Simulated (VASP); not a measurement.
# Si48C48O (a cell with a defect) in VASP: single point with PBEsol

Aim: the single point of Si48C48O (a cell with a defect) with PBEsol.

Program: VASP 6.6.1. These are calculated values, not measurements. Logs are shortened: lines on timing, memory, paths and dates and some standing lists are left out, and cuts for length are marked.

## (1) The cell of the first run

The cell holds a defect, 97 atoms: a = 9.234 Å, b = 10.663 Å, c = 10.076 Å, α = 90.00°, β = 90.00°, γ = 90.00°.

## (2) Single point, PBEsol

The input, INCAR:

```
PREC = Accurate ; ENCUT = 520
EDIFF = 1E-6 ; ISMEAR = -1
SIGMA = 0.05 ; LREAL = Auto
LASPH = T ; NELM = 120
ALGO = Normal ; ISIF = 2
LWAVE = F ; LCHARG = F
GGA = PS ; ISYM = 0
NBANDS = 249 ; GGA_COMPAT = F
```

The input, KPOINTS:

```
Automatic mesh
0
Gamma
  1 1 1
  0.25 0.25 0.25
```

The input, POSCAR:

```
Si48C48O
1.0
    9.2342040000      0.0000000000      0.0000000000
    0.0000000000     10.6627400000      0.0000000000
    0.0000000000      0.0000000000     10.0759470000
Si C O
48 48 1
Direct
    0.9983890000      0.0005920000      0.4997070000
    0.3335510000      0.9993390000      0.4995660000
    0.1647380000      0.2448520000      0.5017300000
    0.0001780000      0.4998540000      0.5012700000
    0.6724030000      0.0006600000      0.5002350000
    0.5057050000      0.2380030000      0.5024600000
    0.3377790000      0.4614600000      0.5146480000
    0.1586340000      0.7564650000      0.5010650000
    0.8341590000      0.2516140000      0.5008780000
    0.6640220000      0.4988870000      0.5000940000
    0.5031080000      0.7623490000      0.4973460000
    0.8320740000      0.7480270000      0.4985820000
    0.9989540000      0.1673830000      0.2507170000
    0.3331570000      0.1662660000      0.2511850000
    0.1669350000      0.4173920000      0.2521230000
    0.9990450000      0.6673430000      0.2489190000
    0.6676280000      0.1665630000      0.2508470000
    0.4989340000      0.4152560000      0.2542030000
    0.3297820000      0.6780410000      0.2400530000
    0.1645150000      0.9185090000      0.2487360000
    0.8325990000      0.4175000000      0.2512520000
    0.6647640000      0.6673570000      0.2493690000
    0.5013200000      0.9190730000      0.2492100000
    0.8329990000      0.9164730000      0.2495420000
    0.1655850000      0.0806210000      0.7508310000
    0.9993580000      0.3317530000      0.7514100000
    0.5000260000      0.0798000000      0.7514520000
    0.3326630000      0.3265040000      0.7575300000
    0.1651950000      0.5802260000      0.7505430000
    0.9973810000      0.8318260000      0.7491440000
    0.8329410000      0.0823710000      0.7504380000
    0.6655750000      0.3316260000      0.7510690000
    0.4981000000      0.5811640000      0.7487790000
    0.3318620000      0.8318770000      0.7487290000
    0.8315830000      0.5816560000      0.7503570000
    0.6657460000      0.8315140000      0.7484580000
    0.9985410000      0.9997000000      0.9996080000
    0.3325430000      0.9988110000      0.0001510000
    0.1655660000      0.2485540000      0.0025670000
    0.9993660000      0.4993770000      0.0009550000
    0.6667420000      0.9992230000      0.9993420000
    0.5001700000      0.2479900000      0.0023990000
    0.3327320000      0.5001760000      0.0027300000
    0.1634790000      0.7508870000      0.9960740000
    0.8326420000      0.2498830000      0.0007680000
    0.6649150000      0.4993310000      0.0011120000
    0.4999930000      0.7504680000      0.9971110000
    0.8319380000      0.7493830000      0.9991850000
    0.9984530000      0.0013980000      0.1867830000
    0.3327110000      0.0001130000      0.1874810000
    0.1664360000      0.2503370000      0.1895170000
    0.9999010000      0.5000560000      0.1886810000
    0.6676730000      0.0007780000      0.1862240000
    0.4999510000      0.2492080000      0.1888970000
    0.3329080000      0.5042050000      0.1928750000
    0.1609880000      0.7540630000      0.1809460000
    0.8330430000      0.2510320000      0.1881020000
    0.6648330000      0.4998210000      0.1892130000
    0.5015750000      0.7530820000      0.1828600000
    0.8320600000      0.7500170000      0.1864400000
    0.9989490000      0.9984640000      0.6870360000
    0.3324840000      0.9981510000      0.6871480000
    0.1656570000      0.2469760000      0.6895320000
    0.9985460000      0.4983010000      0.6883090000
    0.6672220000      0.9982990000      0.6875190000
    0.4997250000      0.2455390000      0.6902550000
    0.3310770000      0.4909980000      0.6953980000
    0.1648820000      0.7475600000      0.6876330000
    0.8327790000      0.2492010000      0.6882770000
    0.6648490000      0.4983440000      0.6876180000
    0.4974440000      0.7486240000      0.6848290000
    0.8317350000      0.7476530000      0.6861210000
    0.9981630000      0.1661040000      0.4386120000
    0.3330420000      0.1648310000      0.4392900000
    0.1646540000      0.4118640000      0.4405220000
    0.9993330000      0.6656300000      0.4372730000
    0.6734970000      0.1636480000      0.4384220000
    0.5080420000      0.3980280000      0.4413910000
    0.3284260000      0.7073720000      0.4231460000
    0.1639930000      0.9204940000      0.4368310000
    0.8335550000      0.4181340000      0.4390000000
    0.6642510000      0.6679640000      0.4368110000
    0.5059980000      0.9264530000      0.4368740000
    0.8349800000      0.9142990000      0.4375210000
    0.1658920000      0.0822830000      0.9387290000
    0.9998170000      0.3326510000      0.9392790000
    0.4994590000      0.0816250000      0.9389070000
    0.3329380000      0.3313050000      0.9438710000
    0.1657790000      0.5827260000      0.9385770000
    0.9970390000      0.8335510000      0.9357670000
    0.8326950000      0.0835440000      0.9379260000
    0.6655710000      0.3326290000      0.9391250000
    0.4987840000      0.5829410000      0.9376530000
    0.3319990000      0.8327670000      0.9363840000
    0.8321530000      0.5821560000      0.9387290000
    0.6663610000      0.8329320000      0.9357450000
    0.3952370000      0.5936820000      0.4592510000
```

Potentials or basis: VASP PAW PBE potentials, release 64 (Si, C, O).

On the command line:

```bash
$ cat potpaw_PBE.64/Si/POTCAR potpaw_PBE.64/C/POTCAR potpaw_PBE.64/O/POTCAR > POTCAR
$ mpirun -np 1 vasp_std > vasp.out
```

OUTCAR:

```text
PREC = Accurate
   ENCUT = 520
   EDIFF = 1E-6
   ISMEAR = -1
   LREAL = Auto
   LASPH = T
   NELM = 120
   ISIF = 2
   GGA = PS
   ISYM = 0

 ion  position               nearest neighbor table
   1  0.998  0.001  0.500-  80 1.86  73 1.87  84 1.88  61 1.89   8 2.99   5 3.01   3 3.02  13 3.08
                             9 3.08  31 3.08  24 3.08  20 3.08  25 3.08  30 3.09   2 3.09  12 3.10
   2  0.334  0.999  0.500-  74 1.87  83 1.88  80 1.89  62 1.89  11 2.97   6 3.00   3 3.05   8 3.05
                            14 3.07  34 3.08  23 3.08  27 3.09  25 3.09  20 3.09   1 3.09   5 3.13
   3  0.165  0.245  0.502-  73 1.86  74 1.88  75 1.88  63 1.89   7 2.81   1 3.02   2 3.05   9 3.05
                            25 3.06  13 3.07  14 3.08  26 3.09   4 3.11  15 3.12  28 3.13
   4  0.000  0.500  0.501-  81 1.88  76 1.88  64 1.88  75 1.89   9 3.06  29 3.06  12 3.07  15 3.07
                            35 3.08  21 3.08  26 3.09   8 3.10  10 3.10  16 3.11   3 3.11   7 3.15
   5  0.672  0.001  0.500-  83 1.84  77 1.85  84 1.87  65 1.89   6 2.96  11 2.98   1 3.01  31 3.05
                            24 3.06   9 3.06  12 3.07  17 3.07  36 3.08  23 3.11  27 3.11   2 3.13
   6  0.506  0.238  0.502-  78 1.81  77 1.86  74 1.89  66 1.89   7 2.85   5 2.96   2 3.00  27 3.02
                             9 3.04  17 3.04  32 3.07  14 3.09  18 3.14  10 3.14
   7  0.338  0.461  0.515-  97 1.61  75 1.84  67 1.85  78 1.86   3 2.81  28 2.84   6 2.85  10 3.04
                            18 3.06  33 3.06  15 3.12  29 3.13   4 3.15
   8  0.159  0.756  0.501-  79 1.83  80 1.87  76 1.87  68 1.88   1 2.99  12 3.02  30 3.02   2 3.05
                            34 3.07  20 3.07  16 3.09   4 3.10  29 3.14
   9  0.834  0.252  0.501-  77 1.86  73 1.88  81 1.88  69 1.89   6 3.04   3 3.05   4 3.06   5 3.06
                            10 3.07  26 3.07  21 3.07   1 3.08  13 3.08  32 3.08  17 3.09  31 3.10
  10  0.664  0.499  0.500-  70 1.89  81 1.89  78 1.89  82 1.91   7 3.04  18 3.04  33 3.07   9 3.07
                            21 3.08  12 3.08  35 3.09  32 3.09  22 3.10   4 3.10   6 3.14
  11  0.503  0.762  0.497-  83 1.85  79 1.87  71 1.90  82 1.90  97 2.09   2 2.97   5 2.98  23 3.01
                            36 3.03  12 3.04  34 3.08  22 3.08
  12  0.832  0.748  0.499-  82 1.88  84 1.88  76 1.88  72 1.89   8 3.02  11 3.04   4 3.07   5 3.07
                            22 3.07  16 3.07  10 3.08  36 3.08  30 3.08  24 3.09  35 3.10   1 3.10
  13  0.999  0.167  0.251-  57 1.88  49 1.88  51 1.89  73 1.89  17 3.06  39 3.06  20 3.06   3 3.07
                             1 3.08  21 3.08  45 3.08   9 3.08  24 3.08  15 3.08  14 3.09  37 3.10
  14  0.333  0.166  0.251-  54 1.88  50 1.88  51 1.89  74 1.90  23 3.06  18 3.06  20 3.07  42 3.07
                             2 3.07  39 3.07   3 3.08  13 3.09  15 3.09   6 3.09  17 3.09  38 3.10
  15  0.167  0.417  0.252-  55 1.89  52 1.89  51 1.89  75 1.90  18 3.07  43 3.07   4 3.07  16 3.08
                            13 3.08  14 3.09  21 3.09  40 3.09  39 3.09   7 3.12   3 3.12
  16  0.999  0.667  0.249-  52 1.88  60 1.88  56 1.89  76 1.90  19 3.06  24 3.07  12 3.07  40 3.07
                            21 3.08  48 3.08  20 3.08  15 3.08  22 3.09   8 3.09  44 3.10   4 3.11
  17  0.668  0.167  0.251-  57 1.88  53 1.88  54 1.89  77 1.89   6 3.04  23 3.05  13 3.06  42 3.07
                            24 3.07   5 3.07  18 3.08  45 3.08  21 3.08   9 3.09  14 3.09  41 3.10
  18  0.499  0.415  0.254-  54 1.89  58 1.89  78 1.90  55 1.91  10 3.04   7 3.06  14 3.06  15 3.07
                            17 3.08  21 3.08  22 3.09  43 3.10  42 3.10  46 3.11   6 3.14
  19  0.330  0.678  0.240-  56 1.86  59 1.87  79 1.87  55 1.91  97 2.46  20 2.99  44 3.00  47 3.01
                            23 3.02  43 3.05  16 3.06  22 3.10
[... 400 lines left out ...]
   LHFCALC =     F    Hartree Fock is set to
   AEXX    =    0.0000 exact exchange contribution
   IVDW    =     0    specifies the selected vdW correction
   LEPSILON=     F    determine dielectric tensor
   LRPA    =     F    only Hartree local field effects (RPA)
 non-spin polarized calculation
  energy-cutoff  :      520.00
  volume of cell :      992.10
 maximum number of plane-waves:     26706
 NGX is ok and might be reduce to    70
   NGX = 35   NGY = 39   NGZ = 37

 number of electron     390.0000008 magnetization

 Free energy of the ion-electron system (eV)
  ---------------------------------------------------
  ext. energy  EPLUGINS =         0.00000000
  ---------------------------------------------------
  free energy    TOTEN  =      -768.24407727 eV

  energy without entropy =     -768.24407727  energy(sigma->0) =     -768.24407727

 E-fermi :   9.2402     XC(G=0): -11.5414

 val. band max:        8.0608565199   @ k =   0.2500  -0.2500  -0.2500
 cond. band min:      10.6462759673   @ k =  -0.2500  -0.2500   0.2500
 fundamental gap:      2.5854194474
 Fermi energy:         9.2402338924

 k-point     1 :       0.2500    0.2500    0.2500
  band No.  band energies     occupation
      1     -13.2901      2.00000
      2      -7.0835      2.00000
      3      -6.6225      2.00000
      4      -6.4696      2.00000
      5      -6.3506      2.00000
      6      -5.9808      2.00000
[... 829 lines left out ...]
    206      11.8571      0.00000
    207      11.8855      0.00000
 [bands above 207 left out]

------------------------ aborting loop because EDIFF is reached ----------------------------------------

  FORCE on cell =-STRESS in cart. coord.  units (eV):
  Direction    XX          YY          ZZ          XY          YZ          ZX
  --------------------------------------------------------------------------------------
  -------------------------------------------------------------------------------------
  Total       11.0314158     27.7493537      9.2810397     -0.1941016     -7.7789779     -0.5499739
  in kB       17.8150760     44.8135445     14.9883234     -0.3134625    -12.5625834     -0.8881749
  external PRESSURE =      25.8723146 kB  Pullay stress =       0.0000000 kB

 VOLUME and BASIS-vectors are now :
 -----------------------------------------------------------------------------
  energy-cutoff  :      520.00
  volume of cell :      992.10
      direct lattice vectors                 reciprocal lattice vectors
     9.234204000  0.000000000  0.000000000     0.108293037  0.000000000  0.000000000
     0.000000000 10.662740000  0.000000000     0.000000000  0.093784524  0.000000000
     0.000000000  0.000000000 10.075947000     0.000000000  0.000000000  0.099246254

 POSITION                                       TOTAL-FORCE (eV/Angst)
 -----------------------------------------------------------------------------------
      9.21933      0.00631      5.03502        -0.023998     -0.008584      0.014918
      3.08008     10.65569      5.03360        -0.000634     -0.007751      0.002733
      1.52122      2.61079      5.05540        -0.007035     -0.003514      0.000808
      0.00164      5.32981      5.05077        -0.005773     -0.006012      0.008671
      6.20911      0.00704      5.04034        -0.014657     -0.002934      0.002892
      4.66978      2.53776      5.06276        -0.013044     -0.024602      0.018752
[... 89 lines left out ...]
      6.15331      8.88134      9.42852         0.001167      0.005276     -0.006560
      3.64970      6.33028      4.62739         0.099220     -0.130013      0.049270
 -----------------------------------------------------------------------------------
    total drift:                                0.026666     -0.007035     -0.019171

  FREE ENERGIE OF THE ION-ELECTRON SYSTEM (eV)
  ---------------------------------------------------
  free  energy   TOTEN  =      -768.2440772681 eV

  energy  without entropy=     -768.2440772679  energy(sigma->0) =     -768.24407727
```

Run time: 59 min. Hardware: 1 thread of Intel Xeon 8259CL, shared host; peak memory 1.2 GiB.

Results:

```yaml
Free_energy: -768.2441 eV
Pressure: 2.6 GPa
Largest_force: 0.182 eV/Å
Band_gap_on_the_k_mesh: 2.59 eV
```

Forces in eV/Å, atoms in the order of the input:
```
Si  -0.024 -0.009  0.015
Si  -0.001 -0.008  0.003
Si  -0.007 -0.004  0.001
Si  -0.006 -0.006  0.009
Si  -0.015 -0.003  0.003
Si  -0.013 -0.025  0.019
Si  -0.045 -0.063  0.027
Si  -0.037 -0.021  0.001
Si  -0.025  0.007  0.003
Si  -0.019  0.013  0.001
Si  -0.029  0.008 -0.012
Si  -0.003 -0.013  0.004
Si   0.010  0.001 -0.001
Si   0.012 -0.001 -0.004
Si   0.005  0.000  0.002
Si   0.009 -0.002 -0.001
Si   0.005 -0.012 -0.005
Si   0.005  0.003 -0.007
Si   0.021 -0.001  0.023
Si   0.010 -0.007 -0.005
Si   0.011 -0.003 -0.004
Si   0.004 -0.006  0.001
Si   0.011 -0.007 -0.002
Si   0.009 -0.002 -0.005
Si  -0.004 -0.007  0.005
Si  -0.013  0.001  0.005
Si  -0.008 -0.008 -0.001
Si  -0.003 -0.011  0.003
Si  -0.006  0.000  0.003
Si  -0.010 -0.010 -0.007
Si  -0.007 -0.003 -0.002
Si  -0.010 -0.001  0.001
Si  -0.012 -0.002  0.004
Si   0.001 -0.006  0.001
Si  -0.009 -0.002  0.001
Si  -0.018 -0.003  0.005
Si   0.000 -0.003 -0.004
Si   0.005 -0.003 -0.003
Si   0.005 -0.001  0.002
Si   0.000 -0.003 -0.001
Si   0.006 -0.006  0.002
Si   0.002 -0.001  0.001
Si   0.004 -0.001  0.002
Si   0.004  0.000  0.000
Si   0.001  0.000 -0.003
Si   0.002  0.000 -0.002
Si   0.006  0.000  0.000
Si   0.001  0.000  0.000
C   -0.012  0.001  0.004
C   -0.011 -0.001  0.008
C   -0.009  0.000  0.000
C   -0.007 -0.001 -0.002
C   -0.008  0.008  0.003
C   -0.014  0.002 -0.001
C    0.004  0.015 -0.001
C   -0.019  0.008  0.004
C   -0.005  0.003  0.001
C   -0.010 -0.003 -0.003
C   -0.008  0.012 -0.004
C   -0.005  0.000 -0.003
C    0.005 -0.005 -0.010
C    0.008  0.001 -0.004
C    0.010 -0.004 -0.010
C    0.009 -0.004 -0.006
C    0.015  0.000 -0.008
C    0.010  0.001 -0.012
C    0.019  0.019  0.002
C    0.010  0.003  0.000
C    0.014  0.001 -0.008
C    0.013  0.000 -0.003
C    0.004  0.004  0.005
C    0.029  0.003  0.004
C    0.000  0.043 -0.003
C    0.004  0.014 -0.013
C    0.014  0.021 -0.018
C   -0.019  0.018  0.006
C    0.020 -0.021  0.004
C    0.024  0.007 -0.019
C   -0.054  0.160 -0.067
C    0.004  0.032 -0.011
C    0.002 -0.019 -0.002
C    0.017 -0.001 -0.008
C    0.006 -0.003  0.009
C    0.011 -0.001  0.000
C    0.005  0.008  0.005
C    0.001  0.000 -0.003
C   -0.006  0.004 -0.001
C    0.012  0.002  0.003
C    0.002  0.006  0.002
C    0.000  0.006  0.014
C   -0.004  0.006  0.002
C    0.004  0.004  0.009
C   -0.002  0.002  0.004
C   -0.006  0.001  0.005
C   -0.003  0.002  0.002
C    0.001  0.005 -0.007
O    0.099 -0.130  0.049
```

Stress tensor (GPa, compression positive):
```
 1.78 -0.03 -0.09
-0.03  4.48 -1.26
-0.09 -1.26  1.50
```

Caveat: the k points lie up to 0.68 Å⁻¹ apart; the PAW data sets were made with another functional, which shifts forces and pressure a little.
